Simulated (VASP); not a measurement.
Data:

```
CELL_PARAMETERS angstrom
      0.00000     2.06004     2.06004
      2.06004     0.00000     2.06004
      2.06004     2.06004     0.00000
ATOMIC_POSITIONS crystal
  V  0.00000 0.00000 0.00000
  N  0.50000 0.50000 0.50000
```

Calculation: PBE GGA, VASP's PBE PAW potentials (set 64) (plane waves; VASP 6.6.1). Numerical set-up: 600 eV cut-off, 18×18×18 Γ-centred mesh, first-order Methfessel-Paxton smearing of 0.10 eV, potentials V_sv N.

Each row applies one change to this cell, which was relaxed at other settings and keeps the small stress of the first row; at a fixed cut-off the stress holds a Pulay part, so it need not integrate to ΔE exactly. Stress is in GPa, positive when the cell is compressed.

```json
[
 {"change": "none", "ΔE (meV/atom)": "0.0", "σxx": "-0.26", "σyy": "-0.26", "σzz": "-0.26", "largest shear component, with its sign (GPa)": "0.00"},
 {"change": "isotropic strain of +0.5 %", "ΔE (meV/atom)": "1.8", "σxx": "-4.83", "σyy": "-4.83", "σzz": "-4.83", "largest shear component, with its sign (GPa)": "0.00"},
 {"change": "isotropic strain of -0.5 %", "ΔE (meV/atom)": "2.0", "σxx": "4.64", "σyy": "4.64", "σzz": "4.64", "largest shear component, with its sign (GPa)": "0.00"},
 {"change": "isotropic strain of +1.0 %", "ΔE (meV/atom)": "7.4", "σxx": "-9.08", "σyy": "-9.08", "σzz": "-9.08", "largest shear component, with its sign (GPa)": "0.00"},
 {"change": "isotropic strain of -1.0 %", "ΔE (meV/atom)": "8.1", "σxx": "9.85", "σyy": "9.85", "σzz": "9.85", "largest shear component, with its sign (GPa)": "0.00"},
 {"change": "isotropic strain of +1.5 %", "ΔE (meV/atom)": "16.4", "σxx": "-13.03", "σyy": "-13.03", "σzz": "-13.03", "largest shear component, with its sign (GPa)": "0.00"},
 {"change": "isotropic strain of -1.5 %", "ΔE (meV/atom)": "18.5", "σxx": "15.46", "σyy": "15.46", "σzz": "15.46", "largest shear component, with its sign (GPa)": "0.00"},
 {"change": "isotropic strain of +2.0 %", "ΔE (meV/atom)": "28.7", "σxx": "-16.71", "σyy": "-16.71", "σzz": "-16.71", "largest shear component, with its sign (GPa)": "0.00"},
 {"change": "isotropic strain of -2.0 %", "ΔE (meV/atom)": "33.3", "σxx": "21.50", "σyy": "21.50", "σzz": "21.50", "largest shear component, with its sign (GPa)": "0.00"},
 {"change": "isotropic strain of +2.5 %", "ΔE (meV/atom)": "44.2", "σxx": "-20.13", "σyy": "-20.13", "σzz": "-20.13", "largest shear component, with its sign (GPa)": "0.00"},
 {"change": "isotropic strain of -2.5 %", "ΔE (meV/atom)": "52.8", "σxx": "27.92", "σyy": "27.92", "σzz": "27.92", "largest shear component, with its sign (GPa)": "0.00"},
 {"change": "isotropic strain of +3.0 %", "ΔE (meV/atom)": "62.7", "σxx": "-23.26", "σyy": "-23.26", "σzz": "-23.26", "largest shear component, with its sign (GPa)": "0.00"},
 {"change": "isotropic strain of -3.0 %", "ΔE (meV/atom)": "77.3", "σxx": "34.78", "σyy": "34.78", "σzz": "34.78", "largest shear component, with its sign (GPa)": "0.00"}
]
```

Failed runs are left out, and for metals the shear rows, which the mesh's noise covers.

The compound is VN in the rock salt structure, which distorts at low temperature. The run is not spin-polarised, so no magnetic state was tried. VASP warned that the highest band is occupied, so more bands are needed.
